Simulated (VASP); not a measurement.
All values below come from PBE GGA, VASP's PBE PAW potentials (set 64) (plane waves; VASP 6.6.1).

VASP ran on this input.

### INCAR
```
# general
SYSTEM  = CsGeBr3
PREC    = Accurate
ENCUT   = 400   # plane-wave cut-off (eV)
LREAL   = .FALSE.
LASPH   = .TRUE.   # aspherical one-centre terms

# electronic loop
EDIFF   = 1E-6   # SCF stop (eV)
NELM    = 100   # most electronic steps
ALGO    = Normal
LMAXMIX = 4

# smearing
ISMEAR  = 0   # Gaussian
SIGMA   = 0.05   # width (eV)

# functional
GGA     = PE

# output
LWAVE   = .FALSE.
LCHARG  = .TRUE.
```

POSCAR:
```
CsGeBr3
1.0
  5.6161225450   0.0000000000   0.0000000000
  0.0000000000   5.6161225450   0.0000000000
  0.0000000000   0.0000000000   5.6161225450
Cs Ge Br
1 1 3
Cartesian
  0.0000000000   0.0000000000   0.0000000000
  2.8080612725   2.8080612725   2.8080612725
  2.8080612725   2.8080612725   0.0000000000
  0.0000000000   2.8080612725   2.8080612725
  2.8080612725   0.0000000000   2.8080612725
```

KPOINTS:
```
K-points
0
G
4 4 4
0 0 0
```

POTCAR, in this order: Cs_sv Ge_d Br (PBE.64 set). Program: vasp_std.

Output

File OUTCAR:
```
 ion  position               nearest neighbor table
   1  0.000  0.000  0.000-
   2  0.500  0.500  0.500-   3 2.81   4 2.81   5 2.81   3 2.81   5 2.81   4 2.81
   3  0.500  0.500  0.000-   2 2.81   2 2.81
   4  0.000  0.500  0.500-   2 2.81   2 2.81
   5  0.500  0.000  0.500-   2 2.81   2 2.81
  LATTYP: Found a simple cubic cell.
 ALAT       =     5.6161225450
 Subroutine PRICEL returns:
 Original cell was already a primitive cell.
 Subroutine GETGRP returns: Found 48 space group operations
The static configuration has the point symmetry O_h .
The dynamic configuration has the point symmetry O_h .
 Subroutine INISYM returns: Found 48 space group operations
 Subroutine IBZKPT returns following result:
 Found     10 irreducible k-points:

 Following reciprocal coordinates:
            Coordinates               Weight
  0.000000  0.000000  0.000000      1.000000
  0.250000  0.000000  0.000000      6.000000
  0.500000  0.000000  0.000000      3.000000
  0.250000  0.250000  0.000000     12.000000
  0.500000  0.250000  0.000000     12.000000
  0.500000  0.500000  0.000000      3.000000
...
```

File OSZICAR:
```
       N       E                     dE             d eps       ncg     rms          rms(c)
DAV:   1     0.368324307801E+03    0.36832E+03   -0.17475E+04   612   0.193E+03
DAV:   2     0.368935149964E+02   -0.33143E+03   -0.32418E+03   622   0.501E+02
DAV:   3    -0.140953641327E+02   -0.50989E+02   -0.50026E+02   614   0.143E+02
DAV:   4    -0.163038772683E+02   -0.22085E+01   -0.22043E+01   646   0.371E+01
DAV:   5    -0.163514478228E+02   -0.47571E-01   -0.47541E-01   652   0.508E+00    0.459E+00
DAV:   6    -0.158721219785E+02    0.47933E+00   -0.91614E-01   700   0.573E+00    0.262E+00
DAV:   7    -0.158369276464E+02    0.35194E-01   -0.37358E-01   668   0.275E+00    0.104E+00
DAV:   8    -0.158448772203E+02   -0.79496E-02   -0.54851E-02   634   0.198E+00    0.163E-01
DAV:   9    -0.158441447832E+02    0.73244E-03   -0.45112E-03   696   0.612E-01    0.843E-02
DAV:  10    -0.158445872792E+02   -0.44250E-03   -0.13194E-03   604   0.259E-01    0.490E-02
DAV:  11    -0.158446214485E+02   -0.34169E-04   -0.13901E-04   648   0.100E-01    0.129E-02
DAV:  12    -0.158446225082E+02   -0.10598E-05   -0.38681E-05   660   0.640E-02    0.313E-03
DAV:  13    -0.158446230184E+02   -0.51018E-06   -0.22133E-06   470   0.115E-02
   1 F= -.15844623E+02 E0= -.15844623E+02  d E =-.285864E-16
```

### OUTCAR
```
------------------------ aborting loop because EDIFF is reached ----------------------------------------
  FORCE on cell =-STRESS in cart. coord.  units (eV):
  Direction    XX          YY          ZZ          XY          YZ          ZX
  --------------------------------------------------------------------------------------
  Total       -0.0112953     -0.0112953     -0.0112953      0.0000000      0.0000000     -0.0000000
  in kB       -0.1021638     -0.1021638     -0.1021638      0.0000000      0.0000000     -0.0000000
  external PRESSURE =      -0.1021638 kB  Pullay stress =       0.0000000 kB
  volume of cell :      177.14
      direct lattice vectors                 reciprocal lattice vectors
     5.616122545  0.000000000  0.000000000     0.178058793  0.000000000  0.000000000
     0.000000000  5.616122545  0.000000000     0.000000000  0.178058793  0.000000000
     0.000000000  0.000000000  5.616122545     0.000000000  0.000000000  0.178058793
 POSITION                                       TOTAL-FORCE (eV/Angst)
 -----------------------------------------------------------------------------------
      0.00000      0.00000      0.00000         0.000000      0.000000      0.000000
      2.80806      2.80806      2.80806         0.000000      0.000000      0.000000
      2.80806      2.80806      0.00000         0.000000      0.000000      0.000000
      0.00000      2.80806      2.80806         0.000000      0.000000      0.000000
      2.80806      0.00000      2.80806         0.000000      0.000000      0.000000
 -----------------------------------------------------------------------------------
    total drift:                                0.000000      0.000000     -0.000000
  FREE ENERGIE OF THE ION-ELECTRON SYSTEM (eV)
  ---------------------------------------------------
  free  energy   TOTEN  =       -15.8446230184 eV

  energy  without entropy=      -15.8446230184  energy(sigma->0) =      -15.84462302
```
(Selected blocks of OUTCAR.)

The structure comes from a computed database's CsGeBr3 entry (Pm-3m); how it stands against other phases isn't given here. It was relaxed first.
